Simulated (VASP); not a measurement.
# Ca3ZrN3 (Pm-3m) in VASP: further runs

The runs below take Ca3ZrN3 through relaxation of cell and atoms, with PBE.

Program: VASP 6.6.1. These are calculated values, not measurements. Logs are shortened: lines on timing, memory, paths and dates and some standing lists are left out, and cuts for length are marked.

### Step 1. The crystal as given

Symmetry: Pm-3m, No. 221, cubic system. Conventional cell: a = 4.597 Å, b = 4.597 Å, c = 4.597 Å, α = 90.00°, β = 90.00°, γ = 90.00°. Ca (site symmetry 4/mmm) has 2 Zr at 2.30 Å and 4 N at 2.30 Å as nearest neighbours. Zr (site symmetry m-3m) is surrounded by 6 Ca at 2.30 Å. Around N (site symmetry 4/mmm) lie 4 Ca at 2.30 Å.

The cell was built by a generator and needn't be a form met in nature.

### Step 2. Relaxation of cell and atoms, PBE

Contents of INCAR:

```
SYSTEM = Ca3ZrN3
PREC = Normal ; ENCUT = 520
EDIFF = 1E-4 ; ISMEAR = 0
SIGMA = 0.15 ; LREAL = .False.
LASPH = .True. ; NELM = 60
ALGO = Fast ; ISIF = 3
LWAVE = .False. ; LCHARG = .False.
GGA = PE ; IBRION = 2
NSW = 24 ; EDIFFG = -0.08
```

Contents of KPOINTS:

```
regular mesh
0
Gamma
  3 3 3
  0 0 0
```

Contents of POSCAR:

```
Ca3ZrN3
1.0
    4.5971892800      0.0000000000      0.0000000000
    0.0000000000      4.5971892800      0.0000000000
    0.0000000000      0.0000000000      4.5971892800
Ca Zr N
3 1 3
Direct
    0.5000000000      0.0000000000      0.5000000000
    0.5000000000      0.5000000000      0.0000000000
    0.0000000000      0.5000000000      0.5000000000
    0.5000000000      0.5000000000      0.5000000000
    0.0000000000      0.5000000000      0.0000000000
    0.0000000000      0.0000000000      0.5000000000
    0.5000000000      0.0000000000      0.0000000000
```

Potentials or basis: VASP PAW PBE potentials, release 64 (Ca_sv, Zr_sv, N).

The run is started by

```sh
$ cat potpaw_PBE.64/Ca_sv/POTCAR potpaw_PBE.64/Zr_sv/POTCAR potpaw_PBE.64/N/POTCAR > POTCAR
$ mpirun -np 4 vasp_std > vasp.out
```

OUTCAR:

```text
SYSTEM = Ca3ZrN3
   PREC = Normal
   ENCUT = 520
   EDIFF = 1E-4
   ISMEAR = 0
   LREAL = .False.
   LASPH = .True.
   NELM = 60
   ISIF = 3
   GGA = PE
   IBRION = 2
   NSW = 24
   EDIFFG = -0.08

 ion  position               nearest neighbor table
   1  0.500  0.000  0.500-   4 2.30   6 2.30   7 2.30   7 2.30   4 2.30   6 2.30
   2  0.500  0.500  0.000-   4 2.30   5 2.30   7 2.30   4 2.30   7 2.30   5 2.30
   3  0.000  0.500  0.500-   4 2.30   5 2.30   6 2.30   5 2.30   6 2.30   4 2.30
   4  0.500  0.500  0.500-   1 2.30   2 2.30   3 2.30   2 2.30   1 2.30   3 2.30
   5  0.000  0.500  0.000-   2 2.30   3 2.30   3 2.30   2 2.30
   6  0.000  0.000  0.500-   1 2.30   3 2.30   3 2.30   1 2.30
   7  0.500  0.000  0.000-   1 2.30   2 2.30   1 2.30   2 2.30

  LATTYP: Found a simple cubic cell.
 ALAT       =     4.5971892800

  Lattice vectors:

 A1 = (   4.5971892800,   0.0000000000,   0.0000000000)
 A2 = (   0.0000000000,   4.5971892800,   0.0000000000)
 A3 = (   0.0000000000,   0.0000000000,   4.5971892800)

Analysis of symmetry for initial positions (statically):
=====================================================================
 Subroutine PRICEL returns:
 Original cell was already a primitive cell.

 Routine SETGRP: Setting up the symmetry group for a
 simple cubic supercell.

 Subroutine GETGRP returns: Found 48 space group operations
 (whereof 48 operations were pure point group operations)
 out of a pool of 48 trial point group operations.

The static configuration has the point symmetry O_h .

Analysis of symmetry for dynamics (positions and initial velocities):
=====================================================================
 Subroutine PRICEL returns:
 Original cell was already a primitive cell.

 Routine SETGRP: Setting up the symmetry group for a
 simple cubic supercell.

 Subroutine GETGRP returns: Found 48 space group operations
 (whereof 48 operations were pure point group operations)
 out of a pool of 48 trial point group operations.

The dynamic configuration has the point symmetry O_h .

 Subroutine INISYM returns: Found 48 space group operations
 (whereof 48 operations are pure point group operations),
 and found     1 'primitive' translations

----------------------------------------------------------------------------------------

                                     Primitive cell

  volume of cell :      97.1577

  direct lattice vectors                    reciprocal lattice vectors
     4.597189280  0.000000000  0.000000000     0.217524217  0.000000000  0.000000000
     0.000000000  4.597189280  0.000000000     0.000000000  0.217524217  0.000000000
     0.000000000  0.000000000  4.597189280     0.000000000  0.000000000  0.217524217

  length of vectors
     4.597189280  4.597189280  4.597189280     0.217524217  0.217524217  0.217524217

  position of ions in fractional coordinates (direct lattice)
     0.500000000  0.000000000  0.500000000
     0.500000000  0.500000000  0.000000000
     0.000000000  0.500000000  0.500000000
     0.500000000  0.500000000  0.500000000
     0.000000000  0.500000000  0.000000000
     0.000000000  0.000000000  0.500000000
     0.500000000  0.000000000  0.000000000

  ion indices of the primitive-cell ions
   primitive index   ion index
                 1           1
                 2           2
                 3           3
                 4           4
                 5           5
                 6           6
                 7           7

----------------------------------------------------------------------------------------

 KPOINTS: regular mesh

Automatic generation of k-mesh.
 Grid dimensions read from file:
 generate k-points for:    3    3    3

 Generating k-lattice:

  Cartesian coordinates                     Fractional coordinates (reciprocal lattice)
     0.072508072  0.000000000  0.000000000     0.333333333  0.000000000  0.000000000
     0.000000000  0.072508072  0.000000000     0.000000000  0.333333333  0.000000000
     0.000000000  0.000000000  0.072508072     0.000000000  0.000000000  0.333333333

  Length of vectors
     0.072508072  0.072508072  0.072508072

  Shift w.r.t. Gamma in fractional coordinates (k-lattice)
     0.000000000  0.000000000  0.000000000

 Subroutine IBZKPT returns following result:
 ===========================================

 Found      4 irreducible k-points:

 Following reciprocal coordinates:
            Coordinates               Weight
  0.000000  0.000000  0.000000      1.000000
  0.333333  0.000000  0.000000      6.000000
  0.333333  0.333333  0.000000     12.000000
  0.333333  0.333333  0.333333      8.000000
   k-points           NKPTS =      4   k-points in BZ     NKDIM =      4   number of bands    NBANDS=     36
   number of dos      NEDOS =    301   number of ions     NIONS =      7
   total plane-waves  NPLWV =  21952
   dimension x,y,z NGX =    28 NGY =   28 NGZ =   28
   dimension x,y,z NGXF=    56 NGYF=   56 NGZF=   56
   ions per type =               3   1   3
   NGX,Y,Z   is equivalent  to a cutoff of  10.13, 10.13, 10.13 a.u.
   NGXF,Y,Z  is equivalent  to a cutoff of  20.25, 20.25, 20.25 a.u.
 SYSTEM =  Ca3ZrN3
   PREC   = normal    normal or accurate (medium, high low for compatibility)
   ISTART =      0    job   : 0-new  1-cont  2-samecut
   ICHARG =      2    charge: 1-file 2-atom 10-const
   ISPIN  =      1    spin polarized calculation?
   LNONCOLLINEAR =      F non collinear calculations
   LSORBIT =      F    spin-orbit coupling
   LASPH  =      T    aspherical Exc in radial PAW
   ENCUT  =  520.0 eV  38.22 Ry    6.18 a.u.   8.55  8.55  8.55*2*pi/ulx,y,z
   NELM   =     60;   NELMIN=  2; NELMDL= -5     # of ELM steps
   EDIFF  = 0.1E-03   stopping-criterion for ELM
   LREAL  =      F    real-space projection
   EDIFFG = -.8E-01   stopping-criterion for IOM
   NSW    =     24    number of steps for IOM
   IBRION =      2    ionic relax: 0-MD 1-quasi-New 2-CG
   NFREE  =      1    steps in history (QN), initial steepest desc. (CG)
   ISIF   =      3    stress and relaxation
   ISYM   =      2    0-nonsym 1-usesym 2-fastsym
   POTIM  = 0.5000    time-step for ionic-motion
   TEBEG  =    0.0;   TEEND  =   0.0 temperature during run
   PSTRESS=    0.0 pullay stress
   NELECT =      57.0000    total number of electrons
   NUPDOWN=      -1.0000    fix difference up-down
   EMIN   =  10.00;   EMAX   =-10.00  energy-range for DOS
   EFERMI =   0.00;   METHOD = LEGACY
   ISMEAR =     0;   SIGMA  =   0.15  broadening in eV -4-tet -1-fermi 0-gaus
   EFERMI_NEDOS =   21; number of points for ismear=-14 and -15
   IALGO  =     68    algorithm
   IMIX   =      4    mixing-type and parameters
     AMIX     =   0.40;   BMIX     =  1.00
     AMIX_MAG =   1.60;   BMIX_MAG =  1.00
  volume/ion in A,a.u.               =      13.88        93.66
  Fermi-wavevector in a.u.,A,eV,Ry     =   1.370484  2.589840 25.554833  1.878227
  Thomas-Fermi vector in A             =   2.496266
   LORBIT       =      0    0 simple, 1 ext, 2 COOP (PROOUT), +10 PAW based schemes
   GGA     = PE    functional components
   LHFCALC =     F    Hartree Fock is set to
   AEXX    =    0.0000 exact exchange contribution
   IVDW    =     0    specifies the selected vdW correction
   LEPSILON=     F    determine dielectric tensor
   LRPA    =     F    only Hartree local field effects (RPA)
 conjugate gradient relaxation of ions
 non-spin polarized calculation
 RMM-DIIS sequential band-by-band and
 Gauss-broadening in eV      SIGMA  =   0.15
  energy-cutoff  :      520.00
  volume of cell :       97.16
 maximum number of plane-waves:      2632
   NGX = 17   NGY = 17   NGZ = 17

--------------------------------------- Ionic step        1  -------------------------------------------

 number of electron      56.9999993 magnetization

 Free energy of the ion-electron system (eV)
  ---------------------------------------------------
  ext. energy  EPLUGINS =         0.00000000
  ---------------------------------------------------
  free energy    TOTEN  =       -23.53159871 eV

  energy without entropy =      -23.42434963  energy(sigma->0) =      -23.47797417

 E-fermi :   5.1821     XC(G=0): -11.0259

 val. band max:        5.1693686918   @ k =   0.3333   0.0000   0.0000
 cond. band min:       5.2711275117   @ k =   0.3333   0.3333   0.0000
 fundamental gap:      0.1017588199
 Fermi energy:         5.1820839519

 k-point     1 :       0.0000    0.0000    0.0000
  band No.  band energies     occupation
      1     -44.0420      2.00000
      2     -33.6036      2.00000
      3     -33.6036      2.00000
      4     -33.5870      2.00000
      5     -23.1338      2.00000
      6     -23.1338      2.00000
[... 208 lines left out ...]
 POSITION                                       TOTAL-FORCE (eV/Angst)
 -----------------------------------------------------------------------------------
      2.63602     -0.00000      2.63602         0.000000      0.000000      0.000000
      2.63602      2.63602     -0.00000         0.000000     -0.000000      0.000000
     -0.00000      2.63602      2.63602        -0.000000      0.000000      0.000000
      2.63602      2.63602      2.63602        -0.000000      0.000000      0.000000
     -0.00000      2.63602     -0.00000         0.000000     -0.000000      0.000000
      0.00000      0.00000      2.63602         0.000000      0.000000      0.000000
      2.63602     -0.00000     -0.00000         0.000000     -0.000000      0.000000
 -----------------------------------------------------------------------------------
    total drift:                                0.000000      0.000000      0.000000

  FREE ENERGIE OF THE ION-ELECTRON SYSTEM (eV)
  ---------------------------------------------------
  free  energy   TOTEN  =       -26.7510625262 eV

  energy  without entropy=      -26.6118329368  energy(sigma->0) =      -26.68144773

--------------------------------------- Ionic step        3  -------------------------------------------

 number of electron      57.0000000 magnetization

 Free energy of the ion-electron system (eV)
  ---------------------------------------------------
  ext. energy  EPLUGINS =         0.00000000
  ---------------------------------------------------
  free energy    TOTEN  =       -26.84178896 eV

  energy without entropy =      -26.70876392  energy(sigma->0) =      -26.77527644

 E-fermi :   2.7283     XC(G=0):  -9.4111

 val. band max:        2.6447965334   @ k =   0.3333   0.0000   0.0000
 cond. band min:       2.7659207645   @ k =   0.3333   0.3333   0.3333
 fundamental gap:      0.1211242311
 Fermi energy:         2.7282518324

 k-point     1 :       0.0000    0.0000    0.0000
  band No.  band energies     occupation
      1     -46.4616      2.00000
      2     -36.8512      2.00000
      3     -36.8389      2.00000
      4     -36.8389      2.00000
      5     -24.9201      2.00000
      6     -24.9201      2.00000
[... 167 lines left out ...]
 POSITION                                       TOTAL-FORCE (eV/Angst)
 -----------------------------------------------------------------------------------
      2.58389     -0.00000      2.58389         0.000000      0.000000      0.000000
      2.58389      2.58389     -0.00000         0.000000     -0.000000      0.000000
     -0.00000      2.58389      2.58389        -0.000000      0.000000      0.000000
      2.58389      2.58389      2.58389        -0.000000      0.000000      0.000000
     -0.00000      2.58389     -0.00000         0.000000     -0.000000      0.000000
      0.00000      0.00000      2.58389         0.000000     -0.000000      0.000000
      2.58389     -0.00000     -0.00000         0.000000     -0.000000      0.000000
 -----------------------------------------------------------------------------------
    total drift:                                0.000000      0.000000      0.000000

  FREE ENERGIE OF THE ION-ELECTRON SYSTEM (eV)
  ---------------------------------------------------
  free  energy   TOTEN  =       -26.8417889630 eV

  energy  without entropy=      -26.7087639196  energy(sigma->0) =      -26.77527644

 reached required accuracy - stopping structural energy minimisation
```

Run time: 12 s. Hardware: 4 MPI ranks of Intel Xeon 6975P-C (Granite Rapids), shared host; peak memory 0.11 GiB.

What came out:

- Free energy: -26.8418 eV
- Relaxed volume: 19.72 Å³/atom
- Relaxed cell: a = 5.168 Å, b = 5.168 Å, c = 5.168 Å, α = 90.00°, β = 90.00°, γ = 90.00°
- Space group after relaxing (to 0.05 Å): Pm-3m (No. 221)
- Energy gained by relaxing: 472.9 meV/atom
- Ionic steps: 3
- Pressure after relaxing: -0.4 GPa
- Band gap on the k mesh: none (metal or under the smearing width)

Step by step:
```tsv
step	energy change (eV)	largest force (eV/Å)	pressure (GPa)	volume (Å³)
1	0.0000	0.0000	35.13	97.16
2	-3.2195	0.0000	-1.62	146.53
3	-3.3102	0.0000	-0.36	138.01
```

Final structure:
```
CELL_PARAMETERS angstrom
5.16777 0.00000 0.00000
0.00000 5.16777 0.00000
0.00000 0.00000 5.16777
ATOMIC_POSITIONS crystal
Ca 0.50000 0.00000 0.50000
Ca 0.50000 0.50000 0.00000
Ca 0.00000 0.50000 0.50000
Zr 0.50000 0.50000 0.50000
N 0.00000 0.50000 0.00000
N 0.00000 0.00000 0.50000
N 0.50000 0.00000 0.00000
```

Caveat: the k mesh is coarse (spacing up to 0.46 Å⁻¹), so the values aren't converged; the volume moved by over 15 % at a fixed basis, so the end points are rough; the relaxation stopped at a loose force limit of 0.08 eV/Å, so its end isn't a converged minimum.

### Step 3. Relaxation of cell and atoms, PBE

This run uses another cell than the first one, of 16.28 Å³/atom, 1.173 times its volume.

INCAR is that of step 2.

KPOINTS is that of step 2.

Contents of POSCAR:

```
Ca3ZrN3
1.0
    4.7500000000      0.0000000000      0.0000000000
    0.0000000000      4.7500000000      0.0000000000
    0.0000000000      0.0000000000      5.0500000000
Ca Zr N
3 1 3
Direct
    0.0000000000      0.0000000000      0.0000000000
    0.0000000000      0.5000000000      0.5000000000
    0.5000000000      0.0000000000      0.5000000000
    0.5000000000      0.5000000000      0.0000000000
    0.0000000000      0.5000000000      0.0000000000
    0.5000000000      0.0000000000      0.0000000000
    0.0000000000      0.0000000000      0.5000000000
```

Potentials or basis: VASP PAW PBE potentials, release 64 (Ca_sv, Zr_sv, N).

The run is started by

```sh
$ cat potpaw_PBE.64/Ca_sv/POTCAR potpaw_PBE.64/Zr_sv/POTCAR potpaw_PBE.64/N/POTCAR > POTCAR
$ mpirun -np 4 vasp_std > vasp.out
```

Wall time 11 s (4 MPI ranks of Intel Xeon 6975P-C (Granite Rapids), shared host); peak memory 0.12 GiB.

The run converged. Its results:

```yaml
Free_energy: -44.4026 eV
Relaxed_volume: 16.71 Å³/atom
Relaxed_cell: a = 4.710 Å, b = 4.710 Å, c = 5.273 Å, α = 90.00°, β = 90.00°, γ = 90.00°
Space_group_after_relaxing_to_0.05_Å: P4/mmm (No. 123)
Energy_gained_by_relaxing: 8.6 meV/atom
Ionic_steps: 4
Pressure_after_relaxing: -0.6 GPa
Band_gap_on_the_k_mesh: none (metal or under the smearing width)
```

Stress tensor (GPa, compression positive):
```
-0.64  0.00  0.00
 0.00 -0.64  0.00
 0.00  0.00 -0.54
```

The path:
```tsv
step	energy change (eV)	largest force (eV/Å)	pressure (GPa)	volume (Å³)
1	0.0000	0.0000	0.30	113.94
2	-0.0504	0.0000	0.66	114.42
3	-0.0595	0.0000	1.07	114.75
4	-0.0602	0.0000	-0.61	116.98
```

Final structure:
```cif
data_structure
_symmetry_space_group_name_H-M 'P 1'
_symmetry_Int_Tables_number 1
_cell_length_a 4.7099
_cell_length_b 4.7099
_cell_length_c 5.2733
_cell_angle_alpha 90.000
_cell_angle_beta 90.000
_cell_angle_gamma 90.000
_cell_volume 116.98
loop_
_atom_site_label
_atom_site_type_symbol
_atom_site_fract_x
_atom_site_fract_y
_atom_site_fract_z
_atom_site_occupancy
Ca1 Ca 0.00000 0.00000 0.00000 1
Ca2 Ca 0.00000 0.50000 0.50000 1
Ca3 Ca 0.50000 0.00000 0.50000 1
Zr1 Zr 0.50000 0.50000 0.00000 1
N1 N 0.00000 0.50000 0.00000 1
N2 N 0.50000 0.00000 0.00000 1
N3 N 0.00000 0.00000 0.50000 1
```

Levels at points of the mesh, in eV from the Fermi level:
| k point | band 27 | band 28 | band 29 | band 30 | band 31 | band 32 |
| --- | --- | --- | --- | --- | --- | --- |
| (0.00, 0.00, 0.00) | 0.33 | 0.33 | 0.33 | 0.50 | 0.50 | 0.77 |

Caveat: the k mesh is coarse (spacing up to 0.44 Å⁻¹), so the values aren't converged; the relaxation stopped at a loose force limit of 0.08 eV/Å, so its end isn't a converged minimum.

### Step 4. Relaxation of cell and atoms, PBE

This run uses another cell than the first one, of 18.62 Å³/atom, 1.342 times its volume.

Edit INCAR of step 3 so:

```diff
@@ -9 +9,2 @@
 NSW = 24 ; EDIFFG = -0.08
+KPAR = 4
```

Contents of KPOINTS:

```
regular mesh
0
Gamma
  4 4 4
  0 0 0
```

Contents of POSCAR:

```
Ca3ZrN3
1.0
    2.4521875800      1.4157711600      6.2587347000
   -2.4521875800      1.4157711600      6.2587347000
    0.0000000000     -2.8315423200      6.2587347000
Ca Zr N
3 1 3
Direct
    0.0000000000      0.0000000000      0.0000000000
    0.7980628100      0.7980628100      0.7980628100
    0.2019371900      0.2019371900      0.2019371900
    0.5000000000      0.5000000000      0.5000000000
    0.5000000000      0.5000000000      0.0000000000
    0.0000000000      0.5000000000      0.5000000000
    0.5000000000      0.0000000000      0.5000000000
```

The run is started by

```sh
$ cat potpaw_PBE.64/Ca_sv/POTCAR potpaw_PBE.64/Zr_sv/POTCAR potpaw_PBE.64/N/POTCAR > POTCAR
$ mpirun -np 4 vasp_std > vasp.out
```

Run time: 2.1 min. Hardware: 4 MPI ranks of Intel Xeon 6975P-C (Granite Rapids), shared host; peak memory 0.29 GiB.

The run converged. Its results:

```
Free energy                            : -38.6055 eV
Relaxed volume                         : 16.47 Å³/atom
Relaxed cell                           : a = 5.104 Å, b = 5.104 Å, c = 5.104 Å, α = 71.04°, β = 71.04°, γ = 71.04°
Space group after relaxing (to 0.05 Å) : R-3m (No. 166)
Energy gained by relaxing              : 1224.2 meV/atom
Ionic steps                            : 11
Pressure after relaxing                : -0.1 GPa
Largest force after relaxing           : 0.012 eV/Å
Band gap on the k mesh                 : none (metal or under the smearing width)
```

Forces in eV/Å, atoms in the order of the input:
```
Ca   0.000  0.000  0.000
Ca   0.000  0.000 -0.012
Ca   0.000  0.000  0.012
Zr   0.000  0.000  0.000
N    0.000  0.000  0.000
N    0.000  0.000  0.000
N    0.000  0.000  0.000
```

Stress tensor (GPa, compression positive):
```
-0.16  0.00  0.00
 0.00 -0.16  0.00
 0.00  0.00 -0.03
```

Step by step:
| step | energy change (eV) | largest force (eV/Å) | pressure (GPa) | volume (Å³) |
| --- | --- | --- | --- | --- |
| 1 | 0.0000 | 3.4199 | 0.33 | 130.37 |
| 2 | -3.1391 | 2.8601 | -3.61 | 129.94 |
| 3 | -7.7118 | 4.4744 | 9.75 | 113.43 |
| 4 | -6.8089 | 1.5643 | -3.74 | 123.50 |
| 5 | -8.2144 | 0.4487 | -0.04 | 118.87 |
| 6 | -8.3617 | 1.3466 | 2.02 | 117.30 |
| 7 | -8.3680 | 1.7340 | 2.87 | 116.68 |
| 8 | -8.2817 | 0.8466 | -6.57 | 124.40 |
| 9 | -8.5128 | 0.5515 | -1.69 | 120.14 |
| 10 | -8.5661 | 0.1302 | -0.45 | 116.42 |
| 11 | -8.5691 | 0.0117 | -0.12 | 115.32 |

Final structure:
```
Ca Zr N
1.0
     2.96558    1.71218    3.78516
    -2.96558    1.71218    3.78516
     0.00000   -3.42436    3.78516
Ca Zr N
3 1 3
Direct
  0.00000 0.00000 0.00000
  0.77560 0.77560 0.77560
  0.22440 0.22440 0.22440
  0.50000 0.50000 0.50000
  0.50000 0.50000 0.00000
  0.00000 0.50000 0.50000
  0.50000 0.00000 0.50000
```

Levels at points of the mesh, in eV from the Fermi level:
| k point | band 24 | band 25 | band 26 | band 27 | band 28 | band 29 | band 30 | band 31 | band 32 | band 33 |
| --- | --- | --- | --- | --- | --- | --- | --- | --- | --- | --- |
| (0.00, 0.00, 0.00) | -1.71 | -1.39 | -1.16 | -0.67 | -0.67 | -0.37 | -0.37 | -0.14 | 1.34 | 1.83 |
| (0.50, 0.00, 0.00) | -2.22 | -2.14 | -1.96 | -1.45 | -1.04 | -0.33 | 0.77 | 1.21 | 1.56 | 1.63 |
| (0.50, 0.50, 0.00) | -2.15 | -2.01 | -2.00 | -1.42 | -0.85 | 0.44 | 0.46 | 1.46 | 2.00 | 2.24 |
| (0.50, 0.50, 0.50) | -2.60 | -2.60 | -1.15 | -1.15 | 0.02 | 0.79 | 0.79 | 1.24 | 1.80 | 1.80 |

Caveat: the k mesh is coarse (spacing up to 0.38 Å⁻¹), so the values aren't converged; the relaxation stopped at a loose force limit of 0.08 eV/Å, so its end isn't a converged minimum.
